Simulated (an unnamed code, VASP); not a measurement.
# GeS (puckered GeS bilayer, AB) in two plane-wave programs, part 2 of 2

Wanted: the spread between two codes on one cell, functional and k mesh. Of the first pair: The structure shown is the start of the unnamed-code relaxation below; VASP solves that cell, so the two are compared at the walk's first step.

VASP 6.6.1 and the unnamed code.

So far: Set-up; the unnamed code: relaxation, PBE with D3(BJ); VASP: single point, PBE with D3(BJ), start cell, pair 1.

### 3. VASP: single point, PBE with D3(BJ), start cell, pair 1 (continued)

Level of this step: PBE with D3(BJ); plane waves and PAW (Ge_d, S) (VASP).

Numbers of over 12 decimals in the logs are rounded to 6 here.

OUTCAR, selected parts (step 3):

```text
ion  position               nearest neighbor table
   1  0.060  0.000  0.416-   6 2.40   5 2.50   5 2.50
   2  0.560  0.500  0.468-   5 2.40   6 2.50   6 2.50
   3  0.060  0.500  0.532-   8 2.40   7 2.50   7 2.50
   4  0.560  0.000  0.584-   7 2.40   8 2.50   8 2.50
   5  0.440  0.500  0.418-   2 2.40   1 2.50   1 2.50
   6  0.940  0.000  0.466-   1 2.40   2 2.50   2 2.50
   7  0.440  0.000  0.534-   4 2.40   3 2.50   3 2.50
   8  0.940  0.500  0.582-   3 2.40   4 2.50   4 2.50

  LATTYP: Found a simple orthorhombic cell.
 ALAT       =     3.6700000000
 B/A-ratio  =     1.2179836512
 C/A-ratio  =    12.7465940054

 Subroutine GETGRP returns: Found  4 space group operations
 (whereof  2 operations were pure point group operations)

The static configuration has the point symmetry C_1h.
 The point group associated with its full space group is C_2v.

 Found     25 irreducible k-points:

   k-points           NKPTS =     25   k-points in BZ     NKDIM =     25   number of bands    NBANDS=     49

   dimension x,y,z NGX =    30 NGY =   24 NGZ =  320
   dimension x,y,z NGXF=    60 NGYF=   48 NGZF=  640

   ENCUT  =  410.0 eV  30.13 Ry    5.49 a.u.   7.38  6.06 77.23*2*pi/ulx,y,z

   NELECT =      80.0000    total number of electrons

 k-points in reciprocal lattice and weights: Automatic mesh
   0.00000000  0.00000000  0.00000000       0.016
   0.12500000  0.00000000  0.00000000       0.031
   0.25000000  0.00000000  0.00000000       0.031
   0.37500000  0.00000000  0.00000000       0.031
   0.50000000  0.00000000  0.00000000       0.016
   0.00000000  0.12500000  0.00000000       0.031
   0.12500000  0.12500000  0.00000000       0.062
   0.25000000  0.12500000  0.00000000       0.062
   0.37500000  0.12500000  0.00000000       0.062
[...]
0.37500000  0.50000000  0.00000000       0.031
   0.50000000  0.50000000  0.00000000       0.016

 dipolmoment           0.000000      0.000000      0.000000 electrons x Angstroem

 average (electrostatic) potential at core
       1 -81.8122       2 -81.8287       3 -81.8287       4 -81.8122       5 -94.1856
       6 -94.2366       7 -94.2366       8 -94.1856

 E-fermi :  -2.1903

 k-point     1 :       0.0000    0.0000    0.0000
  band No.  band energies     occupation
    ...
     36      -4.4929      2.00000
     37      -4.3907      2.00000
     38      -4.3372      2.00000
     39      -3.4980      2.00000
     40      -3.0854      2.00000
     41      -1.1335      0.00000
     42      -0.0880      0.00000
     43       0.0406      0.00000
     44       0.0519      0.00000
     45       0.6063      0.00000
    ...

 k-point     2 :       0.1250    0.0000    0.0000
  band No.  band energies     occupation
    ...
     36      -4.3529      2.00000
     37      -4.3520      2.00000
     38      -4.0946      2.00000
     39      -3.6773      2.00000
     40      -3.2182      2.00000
     41      -1.0228      0.00000
     42      -0.0855      0.00000
     43       0.0927      0.00000
     44       0.1389      0.00000
     45       0.3544      0.00000
    ...

 k-point     3 :       0.2500    0.0000    0.0000
  band No.  band energies     occupation
    ...
     36      -4.4225      2.00000
     37      -4.0534      2.00000
     38      -3.6370      2.00000
     39      -3.5015      2.00000
     40      -3.3642      2.00000
     41      -0.7228      0.00000
     42      -0.6699      0.00000
     43      -0.2466      0.00000
     44       0.0677      0.00000
     45       0.2934      0.00000
    ...

 Edisp (eV)   -2.11290

  Total      -3.14532    -1.90148    -0.26437     0.00000     0.00000     0.00000
  in kB      -6.56661    -3.96981    -0.55194     0.00000     0.00000     0.00000
  external pressure =       -3.70 kB  Pullay stress =        0.00 kB

  energy-cutoff  :      410.00
  volume of cell :      767.42
      direct lattice vectors                 reciprocal lattice vectors
     4.470000000  0.000000000  0.000000000     0.223713647  0.000000000  0.000000000
     0.000000000  3.670000000  0.000000000     0.000000000  0.272479564  0.000000000
     0.000000000  0.000000000 46.780000000     0.000000000  0.000000000  0.021376657

 POSITION                                       TOTAL-FORCE (eV/Angst)
 -----------------------------------------------------------------------------------
      0.26820      0.00000     19.45000         0.147969      0.000000     -0.087836
      2.50320      1.83500     21.89000         0.130891      0.000000      0.251400
      0.26820      1.83500     24.89000         0.130891      0.000000     -0.251400
      2.50320      0.00000     27.33000         0.147969      0.000000      0.087836
      1.96680      1.83500     19.55000        -0.165365      0.000000      0.011847
      4.20180      0.00000     21.79000        -0.113495      0.000000     -0.043495
      1.96680      0.00000     24.99000        -0.113495      0.000000      0.043495
      4.20180      1.83500     27.23000        -0.165365      0.000000     -0.011847
 -----------------------------------------------------------------------------------
    total drift:                                0.006759     -0.000000     -0.000060

  FREE ENERGIE OF THE ION-ELECTRON SYSTEM (eV)
  ---------------------------------------------------
  free  energy   TOTEN  =       -38.5423433144 eV

  energy  without entropy=      -38.5423432484  energy(sigma->0) =      -38.54234328

 vacuum level on the upper side and lower side of the slab         2.106         2.106

 total charge
# of ion       s       p       d       tot
------------------------------------------
    1        1.319   0.789  10.028  12.137
    2        1.319   0.784  10.031  12.134
    3        1.319   0.784  10.031  12.134
    4        1.319   0.789  10.028  12.137
    5        1.355   2.331   0.000   3.685
    6        1.356   2.328   0.000   3.683
    7        1.356   2.328   0.000   3.683
    8        1.355   2.331   0.000   3.685
--------------------------------------------------
tot         10.695  12.464  40.120  63.279

[... 3 further parts left out ...]
```

### 4. Comparison

Known differences besides the potentials themselves: the unnamed code cuts the interaction across the vacuum, VASP repeats the sheet with a dipole correction (LDIPOL); the cutoff is 420 eV in the unnamed code and 410 eV in VASP. Total energies have different zeros and are not compared.

Forces (eV/Å; atoms numbered as in POSCAR):

| atom | unnamed code x, y, z | VASP x, y, z |
| --- | --- | --- |
| Ge1 | 0.154, 0.000, -0.092 | 0.148, 0.000, -0.088 |
| Ge2 | 0.136, 0.000, 0.257 | 0.131, 0.000, 0.251 |
| Ge3 | 0.136, 0.000, -0.257 | 0.131, 0.000, -0.251 |
| Ge4 | 0.154, 0.000, 0.092 | 0.148, 0.000, 0.088 |
| S5 | -0.171, 0.000, 0.010 | -0.165, 0.000, 0.012 |
| S6 | -0.119, 0.000, -0.043 | -0.113, 0.000, -0.043 |
| S7 | -0.119, 0.000, 0.043 | -0.113, 0.000, 0.043 |
| S8 | -0.171, 0.000, -0.010 | -0.165, 0.000, -0.012 |

The forces differ by 3.9 meV/Å r.m.s., which is 3.4 % of the r.m.s. force of 0.113 eV/Å (both taken over all components). Where the cell holds vacuum, a pressure given here is an average over it and none of the material.

### 5. The unnamed code: relaxation, PBE with D3(BJ)

This run makes the geometry at which the two programs are then compared.

The structure compared here is the end of the unnamed-code relaxation.

This is the run of step 2 again, met here at its other cell.

### 6. VASP: single point, PBE with D3(BJ), relaxed cell, pair 2

The same cell, functional, mesh and smearing now go to VASP, with its own data sets.

File INCAR:

```
SYSTEM = GeS
PREC = Accurate
ENCUT = 410
EDIFF = 1E-06
NELM = 120
ISMEAR = -1
SIGMA = 0.05
LREAL = .FALSE.
ALGO = Normal
GGA = PE
IVDW = 12
NBANDS = 49
LORBIT = 11
LWAVE = .FALSE.
LCHARG = .FALSE.
ISIF = 2
LDIPOL = .TRUE.
IDIPOL = 3
DIPOL = 0.5 0.5 0.5
LVHAR = .TRUE.
LASPH = .TRUE.
GGA_COMPAT = .FALSE.
EFERMI = MIDGAP
NELMDL = -8
KPAR = 2
```

File POSCAR:

```
GeS
1.0
    4.2950404585      0.0000000000      0.0000000000
    0.0000000000      3.6931384955      0.0000000000
    0.0000000000      0.0000000000     46.7799999985
Ge S
4 4
Direct
    0.0584105037      0.0000000000      0.4148377209
    0.5623565946      0.5000000000      0.4705194198
    0.0623565946      0.5000000000      0.5294805802
    0.5584105037      0.0000000000      0.5851622791
    0.4382972625      0.5000000000      0.4197351698
    0.9409356392      0.0000000000      0.4653078113
    0.4409356392      0.0000000000      0.5346921887
    0.9382972625      0.5000000000      0.5802648302
```

File KPOINTS:

```
Automatic mesh
0
Gamma
8 8 1
0 0 0
```

The projector-augmented-wave data sets are Ge_d and S (PBE family, release 64).

The run is started by

```console
$ mpirun -np 2 vasp_std
```

What it wrote:

```text
[... set-up lines as in an earlier step ...]
 entering main loop
       N       E                     dE             d eps       ncg     rms          rms(c)
DAV:   1     0.660913620759E+03    0.66091E+03   -0.32666E+04  2842   0.156E+03
DAV:   2     0.773657727795E+02   -0.58355E+03   -0.56627E+03  3244   0.347E+02
DAV:   3    -0.305258280856E+02   -0.10789E+03   -0.10553E+03  3543   0.160E+02
DAV:   4    -0.370584004607E+02   -0.65326E+01   -0.63922E+01  2815   0.449E+01
[...]
DAV:  26    -0.364612899580E+02   -0.13951E-05   -0.31858E-08  1745   0.826E-04    0.153E-04
DAV:  27    -0.364612921973E+02   -0.22392E-05   -0.67485E-08  1684   0.734E-04    0.101E-04
DAV:  28    -0.364612927811E+02   -0.58387E-06   -0.23049E-08  1656   0.563E-04
   1 F= -.38631257E+02 E0= -.38631257E+02  d E =-.650114E-07
```

OUTCAR, selected parts (step 6):

```text
 Edisp (eV)   -2.16996

  Total      -0.20078    -0.21988    -0.26628     0.00000     0.00000     0.00000
  in kB      -0.43352    -0.47476    -0.57495     0.00000     0.00000     0.00000
  external pressure =       -0.49 kB  Pullay stress =        0.00 kB

 POSITION                                       TOTAL-FORCE (eV/Angst)
 -----------------------------------------------------------------------------------
      0.25088      0.00000     19.40611        -0.009338      0.000000      0.001751
      2.41534      1.84657     22.01090        -0.007023      0.000000     -0.005054
      0.26782      1.84657     24.76910        -0.007023      0.000000      0.005054
      2.39840      0.00000     27.37389        -0.009338      0.000000     -0.001751
      1.88250      1.84657     19.63521         0.008511      0.000000     -0.000241
      4.04136      0.00000     21.76710         0.007850      0.000000      0.001908
      1.89384      0.00000     25.01290         0.007850      0.000000     -0.001908
      4.03002      1.84657     27.14479         0.008511      0.000000      0.000241
 -----------------------------------------------------------------------------------
    total drift:                               -0.000873      0.000000      0.000077

  FREE ENERGIE OF THE ION-ELECTRON SYSTEM (eV)
  ---------------------------------------------------
  free  energy   TOTEN  =       -38.6312573838 eV

  energy  without entropy=      -38.6312573188  energy(sigma->0) =      -38.63125735

[... 1 part as in an earlier step ...]

[... 2 further parts left out ...]
[key lines of the parts left out:]
E-fermi :  -2.0184
```

### 7. Differences

The two programs side by side:

| quantity | unnamed code | VASP | difference |
| --- | --- | --- | --- |
| gap on the k mesh (eV) | 1.425 | 1.424 | +0.001 |

The largest component of a force difference here is 7 meV/Å. A gap on the mesh is an upper bound, since the band edges may lie between its points. Where the cell holds vacuum, a pressure given here is an average over it and none of the material.

### 8. What came out

- r.m.s. force difference (single point, PBE with D3(BJ), start cell, pair 1): 3.9 meV/Å
- difference in gap on the k mesh (single point, PBE with D3(BJ), relaxed cell, pair 2): 9.3e-4 eV

In words: The r.m.s. force difference is 3.9 meV/Å (single point, PBE with D3(BJ), start cell, pair 1), within the 12 meV/Å picked in this series as the mark of a large difference. Such differences can come from data sets, numerical settings and the points named under the comparisons, not from the functional's error against experiment.

[Lines on the potential files, build, host, timing and source positions are cut from VASP's logs without a mark.]

[Logs are printed without paths, hosts, clocks, repeated set-up lines and the standing remarks that a program may print on its own settings, such as how far it seeks lower states.]

[Hosts, paths, dates, database ids (printed as entryN), source tags and the programs' standing remarks are cut or masked in the printed files.]

[VASP runs that did not converge can be left out without a line of their own.]
